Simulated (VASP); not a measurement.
A cell of MnAs (NiAs type) near equilibrium:

```yaml
crystal:
  lattice:
    - [1.78587, -3.09322, 0.00000]
    - [1.78587, 3.09322, 0.00000]
    - [0.00000, 0.00000, 5.30428]
  atoms:
    - { symbol: Mn, position: [0.00000, 0.00000, 0.50000], spin: 2.4 }
    - { symbol: Mn, position: [0.00000, 0.00000, 0.00000], spin: 2.4 }
    - { symbol: As, position: [0.33333, 0.66667, 0.25000], spin: -0.1 }
    - { symbol: As, position: [0.66667, 0.33333, 0.75000], spin: -0.1 }
```

Level of theory: PBEsol GGA, VASP's PBE PAW potentials (set 64) (plane waves; VASP).

| run | ΔE (meV/atom) | σxx | σyy | σzz | largest shear component, with its sign (GPa) | largest force (eV/Å) | moment (μB) |
|---|---|---|---|---|---|---|---|
| as it is | 0.0 | 1.02 | 1.02 | 1.66 | 0.00 | 0.000 | 4.86 |
| after one change | 0.8 | 1.06 | 1.04 | 1.69 | 0.58 | 0.242 | 4.86 |
Stress is in GPa, positive when the cell is compressed.

**Question.** What was changed between the two runs?
A) atom 3 (As) moved by -0.025 Å along x
B) isotropic strain of +0.5 %
C) isotropic strain of +1.0 %
D) uniaxial strain of -1.0 % along x with the ions relaxed

**Answer.** A, atom 3 (As) moved by -0.025 Å along x

The compound is MnAs in the NiAs type structure. The spin order is the one that the start imposed; others were not tried in this run.
